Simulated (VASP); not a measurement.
# HfMgAs2 (P3m1) in VASP: notebook

Runs on HfMgAs2. Level: PBE. Tasks: single point, relaxation of cell and atoms.

All numbers are computed with VASP 6.6.1; they aren't measurements. Logs are shortened: lines on timing, memory, paths and dates and some standing lists are left out, and cuts for length are marked.

## Step 1: The cell of the first run

The structure is trigonal, space group P3m1 (No. 156). The conventional cell has a = 3.933 Å, b = 3.933 Å, c = 6.997 Å, α = 90.00°, β = 90.00°, γ = 120.00°. Within 3.5 Å of Hf (site symmetry 3m) lie 6 As at 2.68 to 2.81 Å. Mg (site symmetry 3m) has 4 As at 2.57 to 2.64 Å within 3.4 Å. Within 3.4 Å of As (site symmetry 3m) lie 1 Mg at 2.57 Å and 3 Hf at 2.68 Å. As (site symmetry 3m) has 3 Mg at 2.64 Å and 3 Hf at 2.81 Å within 3.5 Å.

## Step 2: Single point, PBE

The input, INCAR:

```
PREC = Accurate ; ENCUT = 520
EDIFF = 1E-6 ; ISMEAR = 0
SIGMA = 0.03 ; LREAL = False
LASPH = True ; NELM = 100
ALGO = Normal ; ISIF = 2
LWAVE = False ; LCHARG = False
GGA = PE ; NBANDS = 19
```

The input, KPOINTS:

```
Automatic mesh
0
Gamma
  8 8 4
```

The input, POSCAR:

```
HfMgAs2
1.0
    3.9333240175      0.0000000000      0.0000000000
   -1.9666620088      3.4063585205      0.0000000000
    0.0000000000      0.0000000000      6.9970108009
Hf Mg As
1 1 2
Direct
    0.0000000000      0.0000000000      0.7784647800
    0.3333333333      0.6666666667      0.3498750672
    0.3333333333      0.6666666667      0.9822418939
    0.6666666667      0.3333333333      0.5421172589
```

Potentials or basis: VASP PAW PBE potentials, release 64 (Hf_pv, Mg, As).

Started as:

```
$ cat potpaw_PBE.64/Hf_pv/POTCAR potpaw_PBE.64/Mg/POTCAR potpaw_PBE.64/As/POTCAR > POTCAR
$ mpirun -np 1 vasp_std > vasp.out
```

OUTCAR:

```text
PREC = Accurate
   ENCUT = 520
   EDIFF = 1E-6
   ISMEAR = 0
   LREAL = False
   LASPH = True
   NELM = 100
   ISIF = 2
   GGA = PE

 ion  position               nearest neighbor table
   1  0.000  0.000  0.778-   3 2.68   3 2.68   3 2.68   4 2.81   4 2.81   4 2.81   2 3.76   2 3.76
                             2 3.76
   2  0.333  0.667  0.350-   3 2.57   4 2.64   4 2.64   4 2.64   1 3.76   1 3.76   1 3.76
   3  0.333  0.667  0.982-   2 2.57   1 2.68   1 2.68   1 2.68
   4  0.667  0.333  0.542-   2 2.64   2 2.64   2 2.64   1 2.81   1 2.81   1 2.81

  LATTYP: Found a hexagonal cell.
 ALAT       =     3.9333240175
 C/A-ratio  =     1.7789052643

  Lattice vectors:

 A1 = (   3.9333240175,   0.0000000000,   0.0000000000)
 A2 = (  -1.9666620088,   3.4063585205,   0.0000000000)
 A3 = (   0.0000000000,   0.0000000000,   6.9970108009)

Analysis of symmetry for initial positions (statically):
=====================================================================
 Subroutine PRICEL returns:
 Original cell was already a primitive cell.

 Routine SETGRP: Setting up the symmetry group for a
 hexagonal supercell.

 Subroutine GETGRP returns: Found  6 space group operations
 (whereof  6 operations were pure point group operations)
 out of a pool of 24 trial point group operations.

The static configuration has the point symmetry C_3v.

Analysis of symmetry for dynamics (positions and initial velocities):
=====================================================================
 Subroutine PRICEL returns:
 Original cell was already a primitive cell.

 Routine SETGRP: Setting up the symmetry group for a
 hexagonal supercell.

 Subroutine GETGRP returns: Found  6 space group operations
 (whereof  6 operations were pure point group operations)
 out of a pool of 24 trial point group operations.

The dynamic configuration has the point symmetry C_3v.

 Subroutine INISYM returns: Found  6 space group operations
 (whereof  6 operations are pure point group operations),
 and found     1 'primitive' translations

----------------------------------------------------------------------------------------

                                     Primitive cell

  volume of cell :      93.7481

  direct lattice vectors                    reciprocal lattice vectors
     3.933324017  0.000000000  0.000000000     0.254237890  0.146784314  0.000000000
    -1.966662009  3.406358520  0.000000000     0.000000000  0.293568629  0.000000000
     0.000000000  0.000000000  6.997010801     0.000000000  0.000000000  0.142918173

  length of vectors
     3.933324017  3.933324018  6.997010801     0.293568629  0.293568629  0.142918173

  position of ions in fractional coordinates (direct lattice)
     0.000000000  0.000000000  0.778464780
     0.333333333  0.666666667  0.349875067
     0.333333333  0.666666667  0.982241894
     0.666666667  0.333333333  0.542117259

  ion indices of the primitive-cell ions
   primitive index   ion index
                 1           1
                 2           2
                 3           3
                 4           4

----------------------------------------------------------------------------------------

 KPOINTS: Automatic mesh

Automatic generation of k-mesh.
 Grid dimensions read from file:
 generate k-points for:    8    8    4

 Generating k-lattice:

  Cartesian coordinates                     Fractional coordinates (reciprocal lattice)
     0.031779736  0.018348039  0.000000000     0.125000000  0.000000000  0.000000000
     0.000000000  0.036696079  0.000000000     0.000000000  0.125000000  0.000000000
     0.000000000  0.000000000  0.035729543     0.000000000  0.000000000  0.250000000

  Length of vectors
     0.036696079  0.036696079  0.035729543

  Shift w.r.t. Gamma in fractional coordinates (k-lattice)
     0.000000000  0.000000000  0.000000000

 Subroutine IBZKPT returns following result:
 ===========================================

 Found     35 irreducible k-points:

 Following reciprocal coordinates:
            Coordinates               Weight
  0.000000  0.000000  0.000000      1.000000
  0.125000  0.000000  0.000000      6.000000
  0.250000  0.000000  0.000000      6.000000
  0.375000  0.000000  0.000000      6.000000
  0.500000  0.000000  0.000000      3.000000
  0.125000  0.125000  0.000000      6.000000
[... 16 lines left out ...]
 -0.125000  0.500000  0.250000     12.000000
  0.250000  0.250000  0.250000     12.000000
 [... further k-points ...]
   k-points           NKPTS =     35   k-points in BZ     NKDIM =     35   number of bands    NBANDS=     19
   number of dos      NEDOS =    301   number of ions     NIONS =      4
   total plane-waves  NPLWV =  48600
   dimension x,y,z NGX =    30 NGY =   30 NGZ =   54
   dimension x,y,z NGXF=    60 NGYF=   60 NGZF=  108
   ions per type =               1   1   2
   NGX,Y,Z   is equivalent  to a cutoff of  12.68, 12.68, 12.83 a.u.
   NGXF,Y,Z  is equivalent  to a cutoff of  25.36, 25.36, 25.66 a.u.
 SYSTEM =  unknown system
   PREC   = accura    normal or accurate (medium, high low for compatibility)
   ISTART =      0    job   : 0-new  1-cont  2-samecut
   ICHARG =      2    charge: 1-file 2-atom 10-const
   ISPIN  =      1    spin polarized calculation?
   LNONCOLLINEAR =      F non collinear calculations
   LSORBIT =      F    spin-orbit coupling
   LASPH  =      T    aspherical Exc in radial PAW
   ENCUT  =  520.0 eV  38.22 Ry    6.18 a.u.   7.31  7.31 13.01*2*pi/ulx,y,z
   NELM   =    100;   NELMIN=  2; NELMDL= -5     # of ELM steps
   EDIFF  = 0.1E-05   stopping-criterion for ELM
   LREAL  =      F    real-space projection
   EDIFFG = 0.1E-04   stopping-criterion for IOM
   NSW    =      0    number of steps for IOM
   IBRION =     -1    ionic relax: 0-MD 1-quasi-New 2-CG
   NFREE  =      0    steps in history (QN), initial steepest desc. (CG)
   ISIF   =      2    stress and relaxation
   ISYM   =      2    0-nonsym 1-usesym 2-fastsym
   POTIM  = 0.5000    time-step for ionic-motion
   TEBEG  =    0.0;   TEEND  =   0.0 temperature during run
   PSTRESS=    0.0 pullay stress
   NELECT =      22.0000    total number of electrons
   NUPDOWN=      -1.0000    fix difference up-down
   EMIN   =  10.00;   EMAX   =-10.00  energy-range for DOS
   EFERMI =   0.00;   METHOD = LEGACY
[... 21 lines left out ...]
 NGX is ok and might be reduce to    30
   NGX = 15   NGY = 15   NGZ = 27

 number of electron      22.0000001 magnetization

 Free energy of the ion-electron system (eV)
  ---------------------------------------------------
  ext. energy  EPLUGINS =         0.00000000
  ---------------------------------------------------
  free energy    TOTEN  =       -23.46211098 eV

  energy without entropy =      -23.46159153  energy(sigma->0) =      -23.46185125

 E-fermi :   3.8950     XC(G=0):  -9.4692

 val. band max:        3.8817542023   @ k =   0.3750   0.0000   0.5000
 cond. band min:       3.9239509227   @ k =   0.0000   0.3750   0.2500
 fundamental gap:      0.0421967204
 Fermi energy:         3.8949561593

 k-point     1 :       0.0000    0.0000    0.0000
  band No.  band energies     occupation
      1     -27.7841      2.00000
      2     -27.7420      2.00000
      3     -27.7420      2.00000
      4      -8.1840      2.00000
      5      -6.5377      2.00000
      6      -1.6008      2.00000
[... 11 lines left out ...]
     18       7.9096      0.00000
     19      10.2757      0.00000

 k-point     2 :       0.1250    0.0000    0.0000
  band No.  band energies     occupation
      1     -27.7820      2.00000
      2     -27.7532      2.00000
      3     -27.7446      2.00000
      4      -8.0240      2.00000
      5      -6.4990      2.00000
      6      -1.4014      2.00000
[... 11 lines left out ...]
     18       8.7487      0.00000
     19      10.0972      0.00000

 k-point     3 :       0.2500    0.0000    0.0000
  band No.  band energies     occupation
      1     -27.7810      2.00000
      2     -27.7763      2.00000
      3     -27.7509      2.00000
      4      -7.5941      2.00000
      5      -6.4021      2.00000
      6      -0.8456      2.00000
[... 11 lines left out ...]
     18       8.6738      0.00000
     19       9.3408      0.00000

 k-point     4 :       0.3750    0.0000    0.0000
  band No.  band energies     occupation
      1     -27.8074      2.00000
      2     -27.7717      2.00000
      3     -27.7571      2.00000
      4      -7.0783      2.00000
      5      -6.2905      2.00000
      6      -0.9614      2.00000
[... 11 lines left out ...]
     18       8.8365      0.00000
     19       9.5307      0.00000

 k-point     5 :       0.5000    0.0000    0.0000
  band No.  band energies     occupation
      1     -27.8184      2.00000
      2     -27.7696      2.00000
      3     -27.7597      2.00000
      4      -6.8329      2.00000
      5      -6.2260      2.00000
      6      -1.4814      2.00000
[... 11 lines left out ...]
     18       9.0182      0.00000
     19       9.9257      0.00000

 k-point     6 :       0.1250    0.1250    0.0000
  band No.  band energies     occupation
      1     -27.7786      2.00000
      2     -27.7710      2.00000
      3     -27.7502      2.00000
      4      -7.7279      2.00000
      5      -6.4309      2.00000
      6      -1.0191      2.00000
[... 11 lines left out ...]
     18       9.4429      0.00000
     19      10.1389      0.00000

 k-point     7 :       0.2500    0.1250    0.0000
  band No.  band energies     occupation
      1     -27.7955      2.00000
      2     -27.7733      2.00000
      3     -27.7592      2.00000
      4      -7.2449      2.00000
      5      -6.3239      2.00000
      6      -0.4349      2.00000
[... 11 lines left out ...]
     18       8.9247      0.00000
     19       9.7326      0.00000

 k-point     8 :       0.3750    0.1250    0.0000
  band No.  band energies     occupation
      1     -27.8123      2.00000
      2     -27.7697      2.00000
      3     -27.7658      2.00000
      4      -6.8467      2.00000
      5      -6.2188      2.00000
      6      -1.2215      2.00000
[... 256 lines left out ...]
 k-point    20 :       0.2500    0.1250    0.2500
  band No.  band energies     occupation
      1     -27.7955      2.00000
      2     -27.7733      2.00000
      3     -27.7592      2.00000
      4      -7.1976      2.00000
      5      -6.3944      2.00000
      6      -0.5556      2.00000
[... 11 lines left out ...]
     18       9.2825      0.00000
     19       9.4701      0.00000

 k-point    21 :      -0.1250    0.3750    0.2500
  band No.  band energies     occupation
      1     -27.7955      2.00000
      2     -27.7733      2.00000
      3     -27.7592      2.00000
      4      -7.2171      2.00000
      5      -6.3608      2.00000
      6      -0.7074      2.00000
[... 11 lines left out ...]
     18       9.2041      0.00000
     19       9.8762      0.00000

 k-point    22 :       0.3750    0.1250    0.2500
  band No.  band energies     occupation
      1     -27.8123      2.00000
      2     -27.7697      2.00000
      3     -27.7658      2.00000
      4      -6.8343      2.00000
      5      -6.2314      2.00000
      6      -1.2708      2.00000
[... 11 lines left out ...]
     18       9.0726      0.00000
     19       9.5652      0.00000

 k-point    23 :      -0.1250    0.5000    0.2500
  band No.  band energies     occupation
      1     -27.8123      2.00000
      2     -27.7697      2.00000
      3     -27.7658      2.00000
      4      -6.8593      2.00000
      5      -6.1927      2.00000
      6      -1.3242      2.00000
[... 11 lines left out ...]
     18       8.8878      0.00000
     19       9.7346      0.00000

 k-point    24 :       0.2500    0.2500    0.2500
  band No.  band energies     occupation
      1     -27.8038      2.00000
      2     -27.7747      2.00000
      3     -27.7694      2.00000
      4      -6.8489      2.00000
      5      -6.2227      2.00000
      6      -0.8939      2.00000
[... 11 lines left out ...]
     18       9.2426      0.00000
     19      10.2077      0.00000

 [... further k-points ...]
[... 5 lines left out ...]
  --------------------------------------------------------------------------------------
  -------------------------------------------------------------------------------------
  Total       -0.0690988     -0.0690988     -0.0886570      0.0000000     -0.0000000     -0.0000000
  in kB       -1.1809145     -1.1809145     -1.5151688      0.0000000     -0.0000000     -0.0000000
  external PRESSURE =      -1.2923326 kB  Pullay stress =       0.0000000 kB

 VOLUME and BASIS-vectors are now :
 -----------------------------------------------------------------------------
  energy-cutoff  :      520.00
  volume of cell :       93.75
      direct lattice vectors                 reciprocal lattice vectors
     3.933324017  0.000000000  0.000000000     0.254237890  0.146784314  0.000000000
    -1.966662009  3.406358520  0.000000000     0.000000000  0.293568629  0.000000000
     0.000000000  0.000000000  6.997010801     0.000000000  0.000000000  0.142918173

 POSITION                                       TOTAL-FORCE (eV/Angst)
 -----------------------------------------------------------------------------------
      0.00000      0.00000      5.44693         0.000000     -0.000000     -0.007247
     -0.00000      2.27091      2.44808         0.000000     -0.000000      0.008192
     -0.00000      2.27091      6.87276        -0.000000      0.000000     -0.022089
      1.96666      1.13545      3.79320        -0.000000     -0.000000      0.021145
 -----------------------------------------------------------------------------------
    total drift:                                0.000000      0.000000     -0.000627

  FREE ENERGIE OF THE ION-ELECTRON SYSTEM (eV)
  ---------------------------------------------------
  free  energy   TOTEN  =       -23.4621109791 eV

  energy  without entropy=      -23.4615915282  energy(sigma->0) =      -23.46185125
```

Run time: 76 s. Hardware: 1 thread of Intel Xeon Platinum 8488C (Sapphire Rapids), shared host; peak memory 0.26 GiB.

What came out:

| Quantity | Value |
| --- | --- |
| Free energy | -23.4621 eV |
| Pressure | -0.1 GPa |
| Largest force | 0.022 eV/Å |
| Band gap on the k mesh | zero (bands 11 and 12 overlap by 0.28 eV) |

Forces in eV/Å, atoms in the order of the input:
```
Hf   0.000  0.000 -0.007
Mg   0.000  0.000  0.008
As   0.000  0.000 -0.022
As   0.000  0.000  0.021
```

Levels at points of the mesh, in eV from the Fermi level:
```csv
k point,band 8,band 9,band 10,band 11,band 12,band 13,band 14,band 15
"(0.00, 0.00, 0.00)",-2.40,-0.70,0.18,0.18,0.70,0.93,0.93,2.26
"(0.50, 0.00, 0.00)",-2.90,-2.77,-2.39,-1.23,0.10,1.97,2.42,2.61
"(0.00, 0.00, 0.50)",-2.37,-2.37,0.06,0.06,0.90,0.90,1.35,3.65
"(0.50, 0.00, 0.50)",-2.77,-2.49,-1.63,-1.02,-0.10,2.08,2.31,2.41
```

Caveat: spin-orbit coupling is left out, which moves the levels of the heavy elements.

## Step 3: Relaxation of cell and atoms, PBE

This run uses another cell than the first one, of 17.27 Å³/atom.

The input, INCAR:

```
PREC     = Accurate       # precision mode
ENCUT    = 600            # plane-wave cutoff, eV
EDIFF    = 1E-7           # SCF threshold, eV
ISMEAR   = 0              # smearing method
SIGMA    = 0.03           # smearing width, eV
LREAL    = False          # projectors in reciprocal space
LASPH    = True           # aspherical terms in the spheres
NELM     = 60             # most SCF steps
ALGO     = Normal         # electronic algorithm
ISIF     = 3              # what is computed and relaxed
LWAVE    = False          # write WAVECAR
LCHARG   = False          # write CHGCAR
GGA      = PE             # functional
IBRION   = 2              # ionic algorithm
NSW      = 80             # ionic steps
EDIFFG   = -0.02          # ionic threshold
```

KPOINTS is that of step 2.

The input, POSCAR:

```
HfMgAs2
1.0
    3.6582407024      0.0000000000      0.0000000000
   -1.8291203512      3.1681293814      0.0000000000
    0.0000000000      0.0000000000      5.9620601277
Hf Mg As
1 1 2
Direct
    0.0000000000      0.0000000000      0.7927225300
    0.3333333333      0.6666666667      0.3432471200
    0.3333333333      0.6666666667      0.9770709700
    0.6666666667      0.3333333333      0.5396583800
```

Potentials or basis: VASP PAW PBE potentials, release 64 (Hf_pv, Mg, As).

Started as:

```
$ cat potpaw_PBE.64/Hf_pv/POTCAR potpaw_PBE.64/Mg/POTCAR potpaw_PBE.64/As/POTCAR > POTCAR
$ mpirun -np 1 vasp_std > vasp.out
```

Wall time 8.4 min (1 thread of Intel Xeon Platinum 8488C (Sapphire Rapids), shared host); peak memory 0.25 GiB.

The run converged. Its results:

```
Free energy                           : -23.4608 eV
Relaxed volume                        : 23.42 Å³/atom
Relaxed cell                          : a = 3.934 Å, b = 3.934 Å, c = 6.990 Å, α = 90.00°, β = 90.00°, γ = 120.00°
Space group after relaxing (to 0.1 Å) : P3m1 (No. 156)
Energy gained by relaxing             : 747.6 meV/atom
Ionic steps                           : 15
Pressure after relaxing               : 0.0 GPa
Largest force after relaxing          : 0.010 eV/Å
Band gap on the k mesh                : zero (bands 11 and 12 overlap by 0.27 eV)
```

Forces on the atoms (eV/Å):
```
Hf   0.000  0.000 -0.004
Mg   0.000  0.000 -0.006
As   0.000  0.000  0.000
As   0.000  0.000  0.010
```

Step by step:
```
step  energy change (eV)  largest force (eV/Å)  pressure (GPa)  volume (Å³)
   1              0.0000                2.3296           44.74        69.10
   2             -0.9910                1.7439          -12.71       129.28
   3             -2.9210                0.6657           -1.31        95.43
   4             -2.9252                0.6179           -0.62        94.54
   5             -2.9257                0.5870           -0.16        93.98
   6             -2.9743                0.2600            0.12        93.81
   7             -2.9769                0.2470            0.24        93.75
   8             -2.9838                0.1731           -0.25        94.19
   9             -2.9862                0.1328           -0.72        94.64
  10             -2.9895                0.1014           -0.08        93.76
  11             -2.9896                0.1038           -0.06        93.72
  12             -2.9902                0.0512            0.01        93.64
  13             -2.9904                0.0251            0.07        93.55
  14             -2.9904                0.0252            0.07        93.55
  15             -2.9904                0.0098           -0.05        93.67
```

Final structure:
```xyz
4
Lattice="3.9338 0.0000 0.0000 -1.9669 3.4068 0.0000 0.0000 0.0000 6.9897" Properties=species:S:1:pos:R:3 pbc="T T T"
Hf    0.0000    0.0000    5.4406
Mg    0.0000    2.2712    2.4473
As    0.0000    2.2712    6.8639
As    1.9669    1.1356    3.7897
```

Levels at points of the mesh, in eV from the Fermi level:
```
           k point  band 7  band 8  band 9  band 10  band 11  band 12  band 13  band 14  band 15
(0.00, 0.00, 0.00)   -2.41   -2.41   -0.69     0.18     0.18     0.70     0.93     0.93     2.26
(0.50, 0.00, 0.00)   -3.50   -2.90   -2.77    -2.40    -1.23     0.10     1.98     2.42     2.61
(0.00, 0.00, 0.50)   -3.15   -2.39   -2.39     0.06     0.06     0.90     0.90     1.35     3.64
(0.50, 0.00, 0.50)   -4.01   -2.77   -2.50    -1.63    -1.03    -0.09     2.08     2.31     2.41
```

Caveat: the volume moved by over 15 % at a fixed basis, so the end points are rough; spin-orbit coupling is left out, which moves the levels of the heavy elements.
